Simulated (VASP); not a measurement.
These are LDA (Ceperley-Alder, Perdew-Zunger), VASP's LDA PAW potentials (set 64) (plane waves; VASP) values and carry that method's errors.

Input for VASP

POSCAR:
```
NbC
1.0
  0.0000000000   2.1574297461   2.1574297461
  2.1574297461   0.0000000000   2.1574297461
  2.1574297461   2.1574297461   0.0000000000
Nb C
1 1
direct
  0.0000000000   1.0000000000   0.0000000000
  0.5000000000   0.5000000000   0.5000000000
```

INCAR:
```
# general
SYSTEM =NbC
PREC   =Accurate
ENCUT  =620   # plane-wave cut-off (eV)
LREAL  =.FALSE.   # projection in real space or not
LASPH  =.TRUE.

# electronic loop
EDIFF  =1E-6
NELM   =100
ALGO   =Normal
LMAXMIX=4   # l cut-off of mixed one-centre charges

# smearing
ISMEAR =1   # Methfessel-Paxton
SIGMA  =0.1   # width (eV)

# ions
IBRION =2
NSW    =40   # most ionic steps
ISIF   =3
EDIFFG =-0.02   # ionic stop
PSTRESS=300   # kbar

# output
LWAVE  =.FALSE.
LCHARG =.FALSE.
```

File KPOINTS:
```
Automatic mesh
0
Gamma
15 15 15
0 0 0
```

POTCAR, in this order: Nb_sv C (LDA.64 set). Program: vasp_std.

The run wrote:

**OSZICAR**
```
       N       E                     dE             d eps       ncg     rms          rms(c)
DAV:   1     0.183921866531E+03    0.18392E+03   -0.10165E+04  2880   0.165E+03
DAV:   2    -0.134678013849E+02   -0.19739E+03   -0.18892E+03  3324   0.580E+02
DAV:   3    -0.255229428807E+02   -0.12055E+02   -0.11513E+02  4312   0.117E+02
DAV:   4    -0.262048930146E+02   -0.68195E+00   -0.67022E+00  4240   0.257E+01
DAV:   5    -0.262376509685E+02   -0.32758E-01   -0.31782E-01  4612   0.501E+00    0.148E+01
DAV:   6    -0.225898595207E+02    0.36478E+01   -0.17639E+01  4716   0.408E+01    0.431E+00
DAV:   7    -0.225064550806E+02    0.83404E-01   -0.53599E-01  4272   0.892E+00    0.289E+00
DAV:   8    -0.225015005089E+02    0.49546E-02   -0.10740E-01  3392   0.313E+00    0.706E-01
DAV:   9    -0.224987048879E+02    0.27956E-02   -0.31759E-02  4500   0.133E+00    0.343E-01
DAV:  10    -0.224988198351E+02   -0.11495E-03   -0.15249E-03  4040   0.488E-01    0.173E-01
DAV:  11    -0.224985670834E+02    0.25275E-03   -0.10862E-03  3852   0.258E-01    0.331E-02
DAV:  12    -0.224985711763E+02   -0.40929E-05   -0.51103E-05  3892   0.763E-02    0.249E-02
DAV:  13    -0.224985700111E+02    0.11652E-05   -0.21760E-05  4596   0.644E-02    0.148E-02
DAV:  14    -0.224985697037E+02    0.30741E-06   -0.87592E-07  2012   0.157E-02
   1 F= -.18738026E+02 E0= -.18738054E+02  d E =-.187380E+02
```

OUTCAR:
```
------------------------ aborting loop because EDIFF is reached ----------------------------------------
  FORCE on cell =-STRESS in cart. coord.  units (eV):
  Direction    XX          YY          ZZ          XY          YZ          ZX
  --------------------------------------------------------------------------------------
  Total        3.7557032      3.7557032      3.7557032     -0.0000000      0.0000000      0.0000000
  in kB      299.6138359    299.6138359    299.6138359     -0.0000000      0.0000000      0.0000000
  external PRESSURE =      -0.3861641 kB  Pullay stress =     300.0000000 kB
  volume of cell :       20.08
      direct lattice vectors                 reciprocal lattice vectors
     0.000000000  2.157429746  2.157429746    -0.231757257  0.231757257  0.231757257
     2.157429746  0.000000000  2.157429746     0.231757257 -0.231757257  0.231757257
     2.157429746  2.157429746  0.000000000     0.231757257  0.231757257 -0.231757257
  FREE ENERGIE OF THE ION-ELECTRON SYSTEM (eV)
  ---------------------------------------------------
  free  energy   TOTEN  =       -22.4985697037 eV

  energy  without entropy=      -22.4986547381  energy(sigma->0) =      -22.49859805
  enthalpy is  TOTEN    =       -18.7380258712 eV   P V=        3.7605438325

 reached required accuracy - stopping structural energy minimisation
```
(Selected blocks of OUTCAR.)

The compound is NbC in the rock salt structure. It was relaxed first under an external pressure of 30 GPa. The electron count is odd and the run is not spin-polarised, which forces a metal.
